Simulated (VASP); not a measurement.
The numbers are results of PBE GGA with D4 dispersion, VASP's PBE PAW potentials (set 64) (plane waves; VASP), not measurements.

Input for VASP

POSCAR:
```
As
1
    3.5368476749    -1.8949381047    -0.0533222666
    3.5368476749     1.8949381047    -0.0533222666
    2.5688770151     0.0000000000     3.0828224741
As
2
Direct
  0.2305340671   0.2305340671   0.2305340671
  0.7694659329   0.7694659329   0.7694659329
```

File KPOINTS:
```
Automatic mesh
0
Gamma
12 12 12
0 0 0
```

### INCAR
```
! general
SYSTEM   =  As
PREC     =  Accurate
ENCUT    =  520   ! plane-wave cut-off (eV)
LREAL    =  .FALSE.   ! projection in real space or not
LASPH    =  .TRUE.   ! aspherical one-centre terms

! electronic loop
EDIFF    =  1E-7   ! SCF stop (eV)
NELM     =  100   ! most electronic steps
ALGO     =  Normal   ! blocked Davidson
LMAXMIX  =  4   ! l cut-off of mixed one-centre charges

! smearing
ISMEAR   =  1   ! Methfessel-Paxton
SIGMA    =  0.1   ! width (eV)

! functional
GGA      =  PE   ! PBE
IVDW     =  13   ! D4

! ions
IBRION   =  2
NSW      =  30   ! most ionic steps
ISIF     =  4   ! ions and shape, fixed volume
EDIFFG   =  -0.01

! output
LWAVE    =  .FALSE.
LCHARG   =  .FALSE.
```

POTCAR, in this order: As (PBE.64 set). Program: vasp_std.

What VASP printed:

File OSZICAR:
```
       N       E                     dE             d eps       ncg     rms          rms(c)
DAV:   1     0.309554288163E+02    0.30955E+02   -0.43978E+03  3410   0.933E+02
DAV:   2    -0.808349363310E+01   -0.39039E+02   -0.37896E+02  5175   0.122E+02
DAV:   3    -0.931619576906E+01   -0.12327E+01   -0.12278E+01  4106   0.265E+01
DAV:   4    -0.932233967983E+01   -0.61439E-02   -0.61416E-02  4194   0.189E+00
DAV:   5    -0.932235565055E+01   -0.15971E-04   -0.15971E-04  3956   0.883E-02    0.328E+00
DAV:   6    -0.931569529998E+01    0.66604E-02   -0.41401E-03  3752   0.537E-01    0.197E+00
DAV:   7    -0.931256421918E+01    0.31311E-02   -0.91877E-03  3605   0.827E-01    0.893E-02
DAV:   8    -0.931268516942E+01   -0.12095E-03   -0.28476E-04  3583   0.129E-01    0.318E-02
DAV:   9    -0.931272524699E+01   -0.40078E-04   -0.58437E-05  3734   0.626E-02    0.872E-03
DAV:  10    -0.931272472245E+01    0.52454E-06   -0.46527E-06  4146   0.144E-02    0.317E-03
DAV:  11    -0.931272460959E+01    0.11286E-06   -0.68119E-07  3598   0.646E-03    0.116E-03
DAV:  12    -0.931272475630E+01   -0.14671E-06   -0.37831E-08  1862   0.144E-03    0.268E-04
DAV:  13    -0.931272476642E+01   -0.10116E-07   -0.12295E-08  1752   0.913E-04
   1 F= -.10240618E+02 E0= -.10240633E+02  d E =-.102406E+02
```

File OUTCAR:
```
------------------------ aborting loop because EDIFF is reached ----------------------------------------
  Edisp (eV):   -0.92789
  FORCE on cell =-STRESS in cart. coord.  units (eV):
  Direction    XX          YY          ZZ          XY          YZ          ZX
  --------------------------------------------------------------------------------------
  Total      -0.00463    -0.00448    -0.00449     0.00000     0.00000    -0.00005
  in kB      -0.17720    -0.17158    -0.17212     0.00000     0.00000    -0.00174
  external pressure =       -0.17 kB  Pullay stress =        0.00 kB
  volume of cell :       41.84
      direct lattice vectors                 reciprocal lattice vectors
     3.536847675 -1.894938105 -0.053322267     0.139614869 -0.263860861 -0.116339306
     3.536847675  1.894938105 -0.053322267     0.139614869  0.263860861 -0.116339306
     2.568877015  0.000000000  3.082822474     0.004829718  0.000000000  0.320353526
 POSITION                                       TOTAL-FORCE (eV/Angst)
 -----------------------------------------------------------------------------------
      2.22294      0.00000      0.68611         0.004166      0.000000      0.001286
      7.41963      0.00000      2.29007        -0.004166      0.000000     -0.001286
 -----------------------------------------------------------------------------------
    total drift:                               -0.000000     -0.000000     -0.000000
  FREE ENERGIE OF THE ION-ELECTRON SYSTEM (eV)
  ---------------------------------------------------
  free  energy   TOTEN  =       -10.2406179053 eV

  energy  without entropy=      -10.2406625662  energy(sigma->0) =      -10.24063279

 reached required accuracy - stopping structural energy minimisation
```
(Selected blocks of OUTCAR.)

### OUTCAR
```
 val. band max:        5.6240490625   @ k =   0.4167   0.3333   0.3333

 cond. band min:       5.7328111719   @ k =   0.4167   0.0833   0.0833


 Fermi energy:         5.7184086420

 k-point     1 :       0.0000    0.0000    0.0000
  band No.  band energies     occupation
      1      -9.3789      2.00000
      2       0.1493      2.00000
      3       3.3630      2.00000
      4       3.6495      2.00000
      5       3.6495      2.00000
      6       7.8661      0.00000
      7       8.8634      0.00000
      8       8.8634      0.00000
      9      12.2026      0.00000

 k-point     2 :       0.0833    0.0000    0.0000
  band No.  band energies     occupation
      1      -9.2852      2.00000
      2      -0.2487      2.00000
      3       3.3872      2.00000
      4       3.6048      2.00000
      5       3.7435      2.00000
      6       7.9303      0.00000
      7       8.6458      0.00000
      8       8.7029      0.00000
      9      11.7288      0.00000

 k-point     3 :       0.1667    0.0000   -0.0000
  band No.  band energies     occupation
      1      -9.0054      2.00000
      2      -1.2087      2.00000
      3       3.3243      2.00000
      4       3.4939      2.00000
      5       4.0477      2.00000
      6       7.7533      0.00000
      7       8.1700      0.00000
      8       8.2373      0.00000
      9      11.3880      0.00000

 k-point     4 :       0.2500    0.0000    0.0000
  band No.  band energies     occupation
      1      -8.5439      2.00000
      2      -2.4068      2.00000
      3       3.2661      2.00000
      4       3.3649      2.00000
      5       4.3807      2.00000
      6       7.1657     -0.00000
      7       7.4996     -0.00000
      8       7.6364     -0.00000
      9      11.8862      0.00000

 k-point     5 :       0.3333    0.0000    0.0000
  band No.  band energies     occupation
      1      -7.9113      2.00000
      2      -3.6522      2.00000
      3       3.2583      2.00000
...
```

The crystal is As in the a7 structure. It was relaxed first. It has no gap at this level: at k = (0.5, 0, 0), band 6 lies at 5.437 eV, below the Fermi energy, while at the k-points listed above it is empty. The printed band edges are only the nearest filled and empty levels on this mesh.
